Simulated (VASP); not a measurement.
VASP input:

### INCAR
```
SYSTEM = TiC
PREC = Accurate
ENCUT = 520
EDIFF = 1E-6
NELM = 100
ALGO = Normal
LREAL = .FALSE.
LASPH = .TRUE.
ISMEAR = -1
SIGMA = 0.8
GGA = PE
LMAXMIX = 4
LWAVE = .FALSE.
LCHARG = .FALSE.
ISIF = 2
```

File POSCAR:
```
TiC
1
    0.0000000000     2.1650000000     2.1650000000
    2.1650000000     0.0000000000     2.1650000000
    2.1650000000     2.1650000000     0.0000000000
Ti C
1 1
Direct
  0.0000000000   0.0000000000   0.0000000000
  0.5000000000   0.5000000000   0.5000000000
```

File KPOINTS:
```
Automatic mesh
0
Gamma
11 11 11
0 0 0
```

POTCAR, in this order: Ti_sv C (PBE.64 set). Program: vasp_std.

What happens when VASP runs on this input?

There is a fault: SIGMA is far too large. The run ends without an error. Against the sound run, the energy per atom (σ→0) rises by 0.108 eV/atom; the pressure rises by 8.82 GPa.

standard output:
```
 POSCAR found type information on POSCAR TiC
 POSCAR found :  2 types and       2 ions
 Reading from existing POTCAR
 Reading from existing POTCAR
 LDA part: xc-table for (Slater+PW92), standard interpolation
 POSCAR, INCAR and KPOINTS ok, starting setup
 WAVECAR not read
 entering main loop
       N       E                     dE             d eps       ncg     rms          rms(c)
DAV:   1     0.117090456948E+03    0.11709E+03   -0.84194E+03  1348   0.160E+03
DAV:   2    -0.142935309807E+02   -0.13138E+03   -0.12517E+03  1392   0.383E+02
DAV:   3    -0.240555303376E+02   -0.97620E+01   -0.93295E+01  1792   0.971E+01
DAV:   4    -0.245143327841E+02   -0.45880E+00   -0.45733E+00  1736   0.203E+01
DAV:   5    -0.245309858082E+02   -0.16653E-01   -0.16651E-01  1820   0.350E+00    0.185E+01
DAV:   6    -0.200923257091E+02    0.44387E+01   -0.30217E+01  1612   0.684E+01    0.723E+00
DAV:   7    -0.194202260381E+02    0.67210E+00   -0.49034E+00  1652   0.283E+01    0.487E+00
DAV:   8    -0.193893314754E+02    0.30895E-01   -0.14793E-01  1420   0.512E+00    0.278E+00
DAV:   9    -0.193933937043E+02   -0.40622E-02   -0.10686E-01  1520   0.395E+00    0.713E-01
DAV:  10    -0.193906890465E+02    0.27047E-02   -0.13947E-02  1920   0.167E+00    0.458E-01
DAV:  11    -0.193898088035E+02    0.88024E-03   -0.49284E-03  1500   0.109E+00    0.113E-01
DAV:  12    -0.193897872455E+02    0.21558E-04   -0.35733E-04  1456   0.291E-01    0.245E-02
DAV:  13    -0.193897781336E+02    0.91119E-05   -0.28934E-05  2016   0.780E-02    0.787E-03
DAV:  14    -0.193897774921E+02    0.64145E-06   -0.15292E-06   928   0.110E-02

 -----------------------------------------------------------------------------
|                                                                             |
|           W    W    AA    RRRRR   N    N  II  N    N   GGGG   !!!           |
|           W    W   A  A   R    R  NN   N  II  NN   N  G    G  !!!           |
|           W    W  A    A  R    R  N N  N  II  N N  N  G       !!!           |
|           W WW W  AAAAAA  RRRRR   N  N N  II  N  N N  G  GGG   !            |
|           WW  WW  A    A  R   R   N   NN  II  N   NN  G    G                |
|           W    W  A    A  R    R  N    N  II  N    N   GGGG   !!!           |
|                                                                             |
|     Your highest band is occupied at some k-points! Unless you are          |
|     performing a calculation for an insulator or semiconductor, without     |
|     unoccupied bands, you have included TOO FEW BANDS!! Please increase     |
|     the parameter NBANDS in file INCAR to ensure that the highest band      |
|     is unoccupied at all k-points. It is always recommended to include      |
|     a few unoccupied bands to accelerate the convergence of                 |
|     molecular-dynamics runs (even for insulators or semiconductors),        |
|     since the presence of unoccupied bands improves wavefunction            |
|     prediction and helps to suppress 'band-crossings'.                      |
|                                                                             |
 -----------------------------------------------------------------------------

   1 F= -.19389777E+02 E0= -.18493226E+02  d E =-.179310E+01
```

### OUTCAR
```
------------------------ aborting loop because EDIFF is reached ----------------------------------------
  FORCE on cell =-STRESS in cart. coord.  units (eV):
  Direction    XX          YY          ZZ          XY          YZ          ZX
  --------------------------------------------------------------------------------------
  Total        1.2130904      1.2130904      1.2130904      0.0000000     -0.0000000     -0.0000000
  in kB       95.7635102     95.7635102     95.7635102      0.0000000     -0.0000000     -0.0000000
  external PRESSURE =      95.7635102 kB  Pullay stress =       0.0000000 kB
  volume of cell :       20.30
      direct lattice vectors                 reciprocal lattice vectors
     0.000000000  2.165000000  2.165000000    -0.230946882  0.230946882  0.230946882
     2.165000000  0.000000000  2.165000000     0.230946882 -0.230946882  0.230946882
     2.165000000  2.165000000  0.000000000     0.230946882  0.230946882 -0.230946882
 POSITION                                       TOTAL-FORCE (eV/Angst)
 -----------------------------------------------------------------------------------
      0.00000      0.00000      0.00000         0.000000     -0.000000      0.000000
      2.16500      2.16500      2.16500        -0.000000      0.000000     -0.000000
 -----------------------------------------------------------------------------------
    total drift:                                0.000000     -0.000000     -0.000000
  FREE ENERGIE OF THE ION-ELECTRON SYSTEM (eV)
  ---------------------------------------------------
  free  energy   TOTEN  =       -19.3897774921 eV

  energy  without entropy=      -17.5966750959  energy(sigma->0) =      -18.49322629
```
(Selected blocks of OUTCAR.)

To mend it, set ISMEAR = 1, set SIGMA = 0.1.

The mended run (PBE GGA, plane waves, VASP's PBE PAW potentials (set 64)) converges, and its OSZICAR ends with
```
   1 F= -.18708792E+02 E0= -.18708746E+02  d E =-.137839E-03
```

The compound is TiC in the rock salt structure. The cell was not relaxed at this level. VASP's warning about the highest band belongs to the faulty run alone: the wide smearing puts electrons into that band. With the same 12 bands, the mended run gives no such warning.
